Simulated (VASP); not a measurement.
Level of theory: PBE GGA with D4 dispersion, VASP's PBE PAW potentials (set 64) (plane waves; VASP 6.6.1).

VASP ran on this input.

INCAR:
```
LWAVE  =  .False.
LASPH  =  .True.   ! aspherical one-centre terms
EDIFF  =  1E-7
SYSTEM  =  Dy
IVDW  =  13
LMAXMIX  =  6
PREC  =  Accurate
LREAL  =  .False.   ! projection in real space or not
LORBIT  =  11   ! lm-projected
ALGO  =  Normal   ! blocked Davidson
NELM  =  100
LCHARG  =  .False.
GGA  =  PE   ! PBE
ISMEAR  =  0   ! Gaussian
SIGMA  =  0.05
ENCUT  =  520   ! plane-wave cut-off (eV)
ICHARG  =  11   ! fixed density
```

File POSCAR:
```
Dy
3.5930030
  0.5000000068  -0.8660253599   0.0000000000
  0.5000000068   0.8660253599   0.0000000000
  0.0000000000   0.0000000000   1.5424220651
Dy
2
direct
  0.3333330000   0.6666670000   0.2500000000
  0.6666670000   0.3333330000   0.7500000000
```

**KPOINTS**
```
k-points along high-symmetry lines
10
Line-mode
Reciprocal
  0.000000   0.000000   0.000000 ! GAMMA
  0.000000   0.500000   0.000000 ! M

  0.000000   0.500000   0.000000 ! M
 -0.333333   0.666667   0.000000 ! K

 -0.333333   0.666667   0.000000 ! K
  0.000000   0.000000   0.000000 ! GAMMA

  0.000000   0.000000   0.000000 ! GAMMA
  0.000000   0.000000   0.500000 ! A

  0.000000   0.000000   0.500000 ! A
  0.000000   0.500000   0.500000 ! L

  0.000000   0.500000   0.500000 ! L
 -0.333333   0.666667   0.500000 ! H

 -0.333333   0.666667   0.500000 ! H
  0.000000   0.000000   0.500000 ! A

  0.000000   0.500000   0.500000 ! L
  0.000000   0.500000   0.000000 ! M

 -0.333333   0.666667   0.500000 ! H
 -0.333333   0.666667   0.000000 ! K
```

POTCAR, in this order: Dy_3 (PBE.64 set). Program: vasp_std. Read from the step before: CHGCAR.

The run wrote:

### OUTCAR
```
 ion  position               nearest neighbor table
   1  0.333  0.667  0.250-   2 3.46   2 3.46   2 3.46   2 3.46   2 3.46   2 3.46
   2  0.667  0.333  0.750-   1 3.46   1 3.46   1 3.46   1 3.46   1 3.46   1 3.46
  LATTYP: Found a hexagonal cell.
 ALAT       =     3.5930028756
 C/A-ratio  =     1.5424221185
 Subroutine PRICEL returns:
 Original cell was already a primitive cell.
 Subroutine GETGRP returns: Found 24 space group operations
The static configuration has the point symmetry D_3d.
 The point group associated with its full space group is D_6h.
The dynamic configuration has the point symmetry D_3d.
 Subroutine INISYM returns: Found 24 space group operations
   k-points           NKPTS =     90   k-points in BZ     NKDIM =     90   number of bands    NBANDS=     13
   number of dos      NEDOS =    301   number of ions     NIONS =      2
   total plane-waves  NPLWV =  32928
   dimension x,y,z NGX =    28 NGY =   28 NGZ =   42
   dimension x,y,z NGXF=    56 NGYF=   56 NGZF=   84
   ions per type =               2
   PREC   = accura    normal or accurate (medium, high low for compatibility)
   ISTART =      0    job   : 0-new  1-cont  2-samecut
   ICHARG =     11    charge: 1-file 2-atom 10-const
   ISPIN  =      1    spin polarized calculation?
   LNONCOLLINEAR =      F non collinear calculations
   LSORBIT =      F    spin-orbit coupling
   INIWAV =      1    electr: 0-lowe 1-rand  2-diag
   ENCUT  =  520.0 eV  38.22 Ry    6.18 a.u.   6.68  6.68 10.30*2*pi/ulx,y,z
   NELM   =    100;   NELMIN=  2; NELMDL= -5     # of ELM steps
   EDIFF  = 0.1E-06   stopping-criterion for ELM
   LREAL  =      F    real-space projection
   NLSPLINE    = F    spline interpolate recip. space projectors
   LMAXMIX     =    6 max onsite mixed and CHGCAR
   VOSKOWN=      0    Vosko Wilk Nusair interpolation
   EDIFFG = 0.1E-05   stopping-criterion for IOM
   NSW    =      0    number of steps for IOM
   NBLOCK =      1;   KBLOCK =      1    inner block; outer block
   IBRION =     -1    ionic relax: 0-MD 1-quasi-New 2-CG
   NFREE  =      0    steps in history (QN), initial steepest desc. (CG)
   ISIF   =      2    stress and relaxation
   ISYM   =      2    0-nonsym 1-usesym 2-fastsym
   TEIN   =    0.0    initial temperature
   TEBEG  =    0.0;   TEEND  =   0.0 temperature during run
   SMASS  =  -3.00    Nose mass-parameter (am)
   PSTRESS=    0.0 pullay stress
   NELECT =      18.0000    total number of electrons
   EFERMI =   0.00;   METHOD = LEGACY
   ISMEAR =     0;   SIGMA  =   0.05  broadening in eV -4-tet -1-fermi 0-gaus
   IALGO  =     38    algorithm
   LDIAG  =      T    sub-space diagonalisation (order eigenvalues)
   IMIX   =      4    mixing-type and parameters
     AMIX     =   0.40;   BMIX     =  1.00
     AMIX_MAG =   1.60;   BMIX_MAG =  1.00
     AMIN     =   0.10
   GGA     = PE    functional components
   VOSKOWN =     0    Vosko Wilk Nusair interpolation
   LHFCALC =     F    Hartree Fock is set to
   LHFONE  =     F    Hartree Fock one center treatment
   AEXX    =    0.0000 exact exchange contribution
   IVDW    =    13    specifies the selected vdW correction
   LEPSILON=     F    determine dielectric tensor
   LRPA    =     F    only Hartree local field effects (RPA)
  energy-cutoff  :      520.00
  volume of cell :       61.96
      direct lattice vectors                 reciprocal lattice vectors
     1.796501524 -3.111631716  0.000000000     0.278318717 -0.160687397  0.000000000
     1.796501524  3.111631716  0.000000000     0.278318717  0.160687397  0.000000000
     0.000000000  0.000000000  5.541927107     0.000000000  0.000000000  0.180442648
 k-point     1 :   0.0000 0.0000 0.0000  plane waves:    1701
 k-point     2 :   0.0000 0.0556 0.0000  plane waves:    1697
 k-point     3 :   0.0000 0.1111 0.0000  plane waves:    1691
 k-point     4 :   0.0000 0.1667 0.0000  plane waves:    1687
 k-point     5 :   0.0000 0.2222 0.0000  plane waves:    1660
 k-point     6 :   0.0000 0.2778 0.0000  plane waves:    1664
 k-point     7 :   0.0000 0.3333 0.0000  plane waves:    1660
 k-point     8 :   0.0000 0.3889 0.0000  plane waves:    1658
...
```

File OSZICAR:
```
       N       E                     dE             d eps       ncg     rms          rms(c)
DAV:   1     0.514831126666E+02    0.51483E+02   -0.88755E+03  2340   0.125E+03
DAV:   2    -0.560340981710E+01   -0.57087E+02   -0.55979E+02  2355   0.316E+02
DAV:   3    -0.922895099502E+01   -0.36255E+01   -0.33333E+01  3202   0.420E+01
DAV:   4    -0.936378338848E+01   -0.13483E+00   -0.13231E+00  2981   0.908E+00
DAV:   5    -0.936834396542E+01   -0.45606E-02   -0.45530E-02  3357   0.118E+00
DAV:   6    -0.936846816860E+01   -0.12420E-03   -0.12419E-03  3232   0.157E-01
DAV:   7    -0.936847008426E+01   -0.19157E-05   -0.19154E-05  3448   0.182E-02
DAV:   8    -0.936847011819E+01   -0.33935E-07   -0.33749E-07  2849   0.214E-03
   1 F= -.98801264E+01 E0= -.98766304E+01  d E =-.699203E-02
```

### OUTCAR
```
 val. band max:        3.3129848337   @ k =  -0.0370   0.5185   0.5000

 cond. band min:       3.3310326425   @ k =   0.0000   0.3889   0.5000



 k-point     1 :       0.0000    0.0000    0.0000
  band No.  band energies     occupation
      1     -20.3990      2.00000
      2     -19.7851      2.00000
      3     -19.7851      2.00000
      4     -19.6581      2.00000
      5     -19.6581      2.00000
      6     -19.5946      2.00000
      7      -1.9100      2.00000
      8       1.0599      2.00000
      9       4.6979      0.00000
     10       5.0362      0.00000
     11       5.0362      0.00000
     12       5.5693      0.00000
     13       5.7951      0.00000

 k-point     2 :       0.0000    0.0556    0.0000
  band No.  band energies     occupation
      1     -20.3919      2.00000
      2     -19.7990      2.00000
      3     -19.7900      2.00000
      4     -19.6731      2.00000
      5     -19.6597      2.00000
      6     -19.5983      2.00000
      7      -1.8347      2.00000
      8       1.1318      2.00000
      9       4.5937      0.00000
     10       4.8274      0.00000
     11       5.1073      0.00000
     12       5.7026      0.00000
     13       5.7385      0.00000

 k-point     3 :       0.0000    0.1111    0.0000
  band No.  band energies     occupation
      1     -20.3708      2.00000
      2     -19.8394      2.00000
      3     -19.8042      2.00000
      4     -19.7160      2.00000
      5     -19.6645      2.00000
      6     -19.6093      2.00000
      7      -1.6140      2.00000
      8       1.3378      2.00000
      9       4.3071      0.00000
     10       4.4398      0.00000
     11       5.3190      0.00000
     12       5.4694      0.00000
     13       5.8763      0.00000

 k-point     4 :       0.0000    0.1667    0.0000
  band No.  band energies     occupation
      1     -20.3370      2.00000
      2     -19.9013      2.00000
      3     -19.8252      2.00000
      4     -19.7799      2.00000
...
```

The 4f electrons are frozen in the core of the lanthanide potential, so 4f levels and their magnetism are missing. Dy is a metal: the "val. band max" and "cond. band min" in the log are levels of partly filled bands on either side of the Fermi level, and their distance is no band gap. The density is held fixed in this step, so its total energy and stress have no physical meaning.

The crystal is elemental Dy in the hcp structure, run without spin polarisation. It was relaxed first.
